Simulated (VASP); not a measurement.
# TaCo3 (P-4m2) in VASP: further runs

The runs below take TaCo3 through single point, with PBE.

All numbers are computed with VASP 6.6.1; they aren't measurements. Logs are shortened: lines on timing, memory, paths and dates and some standing lists are left out, and cuts for length are marked.

## 1. The cell of the first run

Symmetry: P-4m2, No. 115, tetragonal system. The conventional cell has a = 3.212 Å, b = 3.212 Å, c = 4.685 Å, α = 90.00°, β = 90.00°, γ = 90.00°. Ta (site symmetry -4m2) has 6 Co at 2.08 to 2.34 Å within 2.7 Å. Within 2.5 Å of Co (site symmetry 2mm) lie 2 Co at 1.91 Å and 2 Ta at 2.08 Å. Co (site symmetry -4m2) has 4 Co at 1.91 Å and 2 Ta at 2.34 Å within 2.5 Å.

The cell was generated, and may not be a known phase.

## 2. Single point, PBE, collinear spin, ferrimagnetic start

INCAR

```
PREC = Accurate
ENCUT = 600
EDIFF = 1E-6
ISMEAR = 0
SIGMA = 0.1
LREAL = F
LASPH = T
NELM = 200
ALGO = Normal
ISIF = 2
LWAVE = F
LCHARG = F
ISPIN = 2
MAGMOM = 0 -3 3 3
LORBIT = 11
LMAXMIX = 4
GGA = PE
NBANDS = 31
GGA_COMPAT = F
```

KPOINTS

```
regular mesh
0
Gamma
  6 6 4
```

POSCAR

```
TaCo3
1.0
    3.2124684300      0.0000000000      0.0000000000
    0.0000000000      3.2124684300      0.0000000000
    0.0000000000      0.0000000000      4.6848420500
Ta Co
1 3
Direct
    0.0000000000      0.0000000000      0.5000000000
    0.0000000000      0.5000000000      0.2191552400
    0.5000000000      0.0000000000      0.7808447600
    0.0000000000      0.0000000000      0.0000000000
```

Potentials or basis: VASP PAW PBE potentials, release 64 (Ta_pv, Co).

Started as:

```sh
> cat potpaw_PBE.64/Ta_pv/POTCAR potpaw_PBE.64/Co/POTCAR > POTCAR
> mpirun -np 1 vasp_std > vasp.out
```

OUTCAR:

```text
PREC = Accurate
   ENCUT = 600
   EDIFF = 1E-6
   ISMEAR = 0
   LREAL = F
   LASPH = T
   NELM = 200
   ISIF = 2
   ISPIN = 2
   LORBIT = 11
   GGA = PE

 ion  position               nearest neighbor table
   1  0.000  0.000  0.500-   2 2.08   3 2.08   2 2.08   3 2.08   4 2.34   4 2.34
   2  0.000  0.500  0.219-   4 1.91   4 1.91   1 2.08   1 2.08   3 3.06   3 3.06   3 3.06   3 3.06

   3  0.500  0.000  0.781-   4 1.91   4 1.91   1 2.08   1 2.08   2 3.06   2 3.06   2 3.06   2 3.06

   4  0.000  0.000  0.000-   2 1.91   3 1.91   2 1.91   3 1.91   1 2.34   1 2.34

  LATTYP: Found a simple tetragonal cell.
 ALAT       =     3.2124684300
 C/A-ratio  =     1.4583309228

  Lattice vectors:

 A1 = (   3.2124684300,   0.0000000000,   0.0000000000)
 A2 = (   0.0000000000,   3.2124684300,   0.0000000000)
 A3 = (   0.0000000000,   0.0000000000,   4.6848420500)

Analysis of symmetry for initial positions (statically):
=====================================================================
 Subroutine PRICEL returns:
 Original cell was already a primitive cell.

 Routine SETGRP: Setting up the symmetry group for a
 simple tetragonal supercell.

 Subroutine GETGRP returns: Found  8 space group operations
 (whereof  8 operations were pure point group operations)
 out of a pool of 16 trial point group operations.

The static configuration has the point symmetry D_2d.

Analysis of symmetry for dynamics (positions and initial velocities):
=====================================================================
 Subroutine PRICEL returns:
 Original cell was already a primitive cell.

 Routine SETGRP: Setting up the symmetry group for a
 simple tetragonal supercell.

 Subroutine GETGRP returns: Found  8 space group operations
 (whereof  8 operations were pure point group operations)
 out of a pool of 16 trial point group operations.

The dynamic configuration has the point symmetry D_2d.

Analysis of structural, dynamic, and magnetic symmetry:
=====================================================================
 Subroutine PRICEL returns:
 Original cell was already a primitive cell.

 Routine SETGRP: Setting up the symmetry group for a
 simple tetragonal supercell.

 Subroutine GETGRP returns: Found  4 space group operations
 (whereof  4 operations were pure point group operations)
 out of a pool of 16 trial point group operations.

The overall configuration has the point symmetry C_2v.

 Subroutine INISYM returns: Found  4 space group operations
 (whereof  4 operations are pure point group operations),
 and found     1 'primitive' translations

----------------------------------------------------------------------------------------

                                     Primitive cell

  volume of cell :      48.3474

  direct lattice vectors                    reciprocal lattice vectors
     3.212468430  0.000000000  0.000000000     0.311287106  0.000000000  0.000000000
     0.000000000  3.212468430  0.000000000     0.000000000  0.311287106  0.000000000
     0.000000000  0.000000000  4.684842050     0.000000000  0.000000000  0.213454368

  length of vectors
     3.212468430  3.212468430  4.684842050     0.311287106  0.311287106  0.213454368

  position of ions in fractional coordinates (direct lattice)
     0.000000000  0.000000000  0.500000000
     0.000000000  0.500000000  0.219155240
     0.500000000  0.000000000  0.780844760
     0.000000000  0.000000000  0.000000000

  ion indices of the primitive-cell ions
   primitive index   ion index
                 1           1
                 2           2
                 3           3
                 4           4

----------------------------------------------------------------------------------------

 KPOINTS: regular mesh

Automatic generation of k-mesh.
 Grid dimensions read from file:
 generate k-points for:    6    6    4

 Generating k-lattice:

  Cartesian coordinates                     Fractional coordinates (reciprocal lattice)
     0.051881184  0.000000000  0.000000000     0.166666667  0.000000000  0.000000000
     0.000000000  0.051881184  0.000000000     0.000000000  0.166666667  0.000000000
     0.000000000  0.000000000  0.053363592     0.000000000  0.000000000  0.250000000

  Length of vectors
     0.051881184  0.051881184  0.053363592

  Shift w.r.t. Gamma in fractional coordinates (k-lattice)
     0.000000000  0.000000000  0.000000000

 Subroutine IBZKPT returns following result:
 ===========================================

 Found     48 irreducible k-points:

 Following reciprocal coordinates:
            Coordinates               Weight
  0.000000  0.000000  0.000000      1.000000
  0.166667  0.000000  0.000000      2.000000
  0.000000  0.166667  0.000000      2.000000
  0.333333  0.000000  0.000000      2.000000
  0.000000  0.333333  0.000000      2.000000
  0.500000  0.000000  0.000000      1.000000
[... 16 lines left out ...]
  0.000000  0.500000  0.250000      2.000000
  0.166667  0.166667  0.250000      8.000000
 [... further k-points ...]
   k-points           NKPTS =     48   k-points in BZ     NKDIM =     48   number of bands    NBANDS=     31
   number of dos      NEDOS =    301   number of ions     NIONS =      4
   total plane-waves  NPLWV =  31360
   dimension x,y,z NGX =    28 NGY =   28 NGZ =   40
   dimension x,y,z NGXF=    56 NGYF=   56 NGZF=   80
   ions per type =               1   3
   NGX,Y,Z   is equivalent  to a cutoff of  14.49, 14.49, 14.19 a.u.
   NGXF,Y,Z  is equivalent  to a cutoff of  28.98, 28.98, 28.39 a.u.
 SYSTEM =  unknown system
   PREC   = accura    normal or accurate (medium, high low for compatibility)
   ISTART =      0    job   : 0-new  1-cont  2-samecut
   ICHARG =      2    charge: 1-file 2-atom 10-const
   ISPIN  =      2    spin polarized calculation?
   LNONCOLLINEAR =      F non collinear calculations
   LSORBIT =      F    spin-orbit coupling
   LASPH  =      T    aspherical Exc in radial PAW
   ENCUT  =  600.0 eV  44.10 Ry    6.64 a.u.   6.42  6.42  9.36*2*pi/ulx,y,z
   NELM   =    200;   NELMIN=  2; NELMDL= -5     # of ELM steps
   EDIFF  = 0.1E-05   stopping-criterion for ELM
   LREAL  =      F    real-space projection
   EDIFFG = 0.1E-04   stopping-criterion for IOM
   NSW    =      0    number of steps for IOM
   IBRION =     -1    ionic relax: 0-MD 1-quasi-New 2-CG
   NFREE  =      0    steps in history (QN), initial steepest desc. (CG)
   ISIF   =      2    stress and relaxation
   ISYM   =      2    0-nonsym 1-usesym 2-fastsym
   POTIM  = 0.5000    time-step for ionic-motion
   TEBEG  =    0.0;   TEEND  =   0.0 temperature during run
   PSTRESS=    0.0 pullay stress
   NELECT =      38.0000    total number of electrons
   NUPDOWN=      -1.0000    fix difference up-down
   EMIN   =  10.00;   EMAX   =-10.00  energy-range for DOS
   EFERMI =   0.00;   METHOD = LEGACY
   ISMEAR =     0;   SIGMA  =   0.10  broadening in eV -4-tet -1-fermi 0-gaus
   EFERMI_NEDOS =   21; number of points for ismear=-14 and -15
   IALGO  =     38    algorithm
   IMIX   =      4    mixing-type and parameters
     AMIX     =   0.40;   BMIX     =  1.00
     AMIX_MAG =   1.60;   BMIX_MAG =  1.00
  volume/ion in A,a.u.               =      12.09        81.57
  Fermi-wavevector in a.u.,A,eV,Ry     =   1.510817  2.855030 31.056214  2.282567
  Thomas-Fermi vector in A             =   2.620956
   LORBIT       =     11    0 simple, 1 ext, 2 COOP (PROOUT), +10 PAW based schemes
   GGA     = PE    functional components
   LHFCALC =     F    Hartree Fock is set to
   AEXX    =    0.0000 exact exchange contribution
   IVDW    =     0    specifies the selected vdW correction
   LEPSILON=     F    determine dielectric tensor
   LRPA    =     F    only Hartree local field effects (RPA)
 spin polarized calculation
 Gauss-broadening in eV      SIGMA  =   0.10
  energy-cutoff  :      600.00
  volume of cell :       48.35
 maximum number of plane-waves:      1634
 NGX is ok and might be reduce to    28
   NGX = 13   NGY = 13   NGZ = 19

 number of electron      38.0000012 magnetization       0.7667969

 Free energy of the ion-electron system (eV)
  ---------------------------------------------------
  ext. energy  EPLUGINS =         0.00000000
  ---------------------------------------------------
  free energy    TOTEN  =       -21.36956969 eV

  energy without entropy =      -21.34876455  energy(sigma->0) =      -21.35916712

 E-fermi :   9.3449     XC(G=0): -12.9657

 val. band max:        9.3430716547   @ k =   0.3333   0.3333   0.0000
 cond. band min:       9.3521757223   @ k =   0.0000   0.3333   0.2500
 fundamental gap:      0.0091040676
 Fermi energy:         9.3448715919

 spin component 1

 k-point     1 :       0.0000    0.0000    0.0000
  band No.  band energies     occupation
      1     -25.3414      1.00000
      2     -24.8902      1.00000
      3     -24.8902      1.00000
      4       0.6966      1.00000
      5       2.1970      1.00000
      6       3.7184      1.00000
[... 23 lines left out ...]
     30      23.1696      0.00000
     31      23.6075      0.00000

 k-point     2 :       0.1667    0.0000    0.0000
  band No.  band energies     occupation
      1     -25.3296      1.00000
      2     -24.9533      1.00000
      3     -24.8852      1.00000
      4       1.0939      1.00000
      5       2.4464      1.00000
      6       3.9091      1.00000
[... 23 lines left out ...]
     30      23.5245      0.00000
     31      23.6111      0.00000

 k-point     3 :       0.0000    0.1667    0.0000
  band No.  band energies     occupation
      1     -25.3296      1.00000
      2     -24.9533      1.00000
      3     -24.8852      1.00000
      4       1.0940      1.00000
      5       2.4465      1.00000
      6       3.9091      1.00000
[... 703 lines left out ...]
     30      21.9630      0.00000
     31      22.0596      0.00000

 k-point    24 :       0.1667    0.1667    0.2500
  band No.  band energies     occupation
      1     -25.3430      1.00000
      2     -24.9499      1.00000
      3     -24.9462      1.00000
      4       2.1129      1.00000
      5       3.0249      1.00000
      6       3.8755      1.00000
[... 23 lines left out ...]
     30      21.7032      0.00000
     31      23.6112      0.00000

 [... further k-points ...]

 spin component 2

 k-point     1 :       0.0000    0.0000    0.0000
  band No.  band energies     occupation
      1     -25.3679      1.00000
      2     -24.9119      1.00000
      3     -24.9119      1.00000
      4       0.7148      1.00000
      5       2.2931      1.00000
      6       3.8474      1.00000
[... 23 lines left out ...]
     30      23.2551      0.00000
     31      23.5855      0.00000

 k-point     2 :       0.1667    0.0000    0.0000
  band No.  band energies     occupation
      1     -25.3561      1.00000
      2     -24.9751      1.00000
      3     -24.9069      1.00000
      4       1.1215      1.00000
      5       2.5405      1.00000
      6       4.0320      1.00000
[... 23 lines left out ...]
     30      23.5444      0.00000
     31      23.5951      0.00000

 k-point     3 :       0.0000    0.1667    0.0000
  band No.  band energies     occupation
      1     -25.3561      1.00000
      2     -24.9751      1.00000
      3     -24.9069      1.00000
      4       1.1215      1.00000
      5       2.5405      1.00000
      6       4.0320      1.00000
[... 703 lines left out ...]
     30      22.0478      0.00000
     31      22.0582      0.00000

 k-point    24 :       0.1667    0.1667    0.2500
  band No.  band energies     occupation
      1     -25.3693      1.00000
      2     -24.9717      1.00000
      3     -24.9680      1.00000
      4       2.1454      1.00000
      5       3.1293      1.00000
      6       3.9991      1.00000
[... 23 lines left out ...]
     30      21.7448      0.00000
     31      23.5889      0.00000

 [... further k-points ...]
[... 5 lines left out ...]
  --------------------------------------------------------------------------------------
  -------------------------------------------------------------------------------------
  Total       26.5674410     26.5640224     46.6661730      0.0000000      0.0000000      0.0000000
  in kB      880.4153722    880.3020839   1546.4649432      0.0000000      0.0000000      0.0000000
  external PRESSURE =    1102.3941331 kB  Pullay stress =       0.0000000 kB

 VOLUME and BASIS-vectors are now :
 -----------------------------------------------------------------------------
  energy-cutoff  :      600.00
  volume of cell :       48.35
      direct lattice vectors                 reciprocal lattice vectors
     3.212468430  0.000000000  0.000000000     0.311287106  0.000000000  0.000000000
     0.000000000  3.212468430  0.000000000     0.000000000  0.311287106  0.000000000
     0.000000000  0.000000000  4.684842050     0.000000000  0.000000000  0.213454368

 POSITION                                       TOTAL-FORCE (eV/Angst)
 -----------------------------------------------------------------------------------
      0.00000      0.00000      2.34242         0.000000      0.000000     -0.000367
      0.00000      1.60623      1.02671         0.000000      0.000000     -2.079090
      1.60623      0.00000      3.65813         0.000000      0.000000      2.079088
      0.00000      0.00000      0.00000         0.000000      0.000000      0.000369
 -----------------------------------------------------------------------------------
    total drift:                                0.000000      0.000000      0.000041

  FREE ENERGIE OF THE ION-ELECTRON SYSTEM (eV)
  ---------------------------------------------------
  free  energy   TOTEN  =       -21.3695696904 eV

  energy  without entropy=      -21.3487645508  energy(sigma->0) =      -21.35916712

 total charge

# of ion       s       p       d       tot
------------------------------------------
    1        0.520   6.204   2.966   9.690
    2        0.692   0.643   7.847   9.183
    3        0.692   0.643   7.847   9.183
    4        0.744   0.729   7.846   9.318
--------------------------------------------------
tot          2.649   8.218  26.506  37.373

 magnetization (x)

# of ion       s       p       d       tot
------------------------------------------
    1        0.003   0.000  -0.041  -0.038
    2        0.001  -0.002   0.202   0.200
    3        0.001  -0.002   0.202   0.200
    4       -0.004  -0.004   0.404   0.397
--------------------------------------------------
tot          0.001  -0.008   0.767   0.760
```

Wall time 4.3 min (1 thread of Oxide Virtual Turin-like, shared host); peak memory 0.25 GiB.

What came out:

- Free energy: -21.3696 eV
- Pressure: 110.2 GPa
- Largest force: 2.079 eV/Å
- Net moment: 0.77 μB per cell
- Site moments: Ta -0.04; Co +0.20, +0.40 (each value once) μB
- Valence electrons inside the program's atomic spheres: Ta 9.69; Co 9.18, 9.32 (each value once)

Forces on the atoms (eV/Å):
```
Ta   0.000  0.000  0.000
Co   0.000  0.000 -2.079
Co   0.000  0.000  2.079
Co   0.000  0.000  0.000
```

Stress tensor (GPa, compression positive):
```
 88.04   0.00   0.00
  0.00  88.03   0.00
  0.00   0.00 154.65
```

Caveat: atoms lie so close that the PAW spheres overlap strongly, which falsifies energies and pressures; the stress differs along the axes, from 88 to 155 GPa; spin-orbit coupling is left out, which moves the levels of the heavy elements; forces of over 1 eV/Å act on the atoms, so gaps and moduli don't describe the material at rest.

(Part 1 of 2 ends here.)
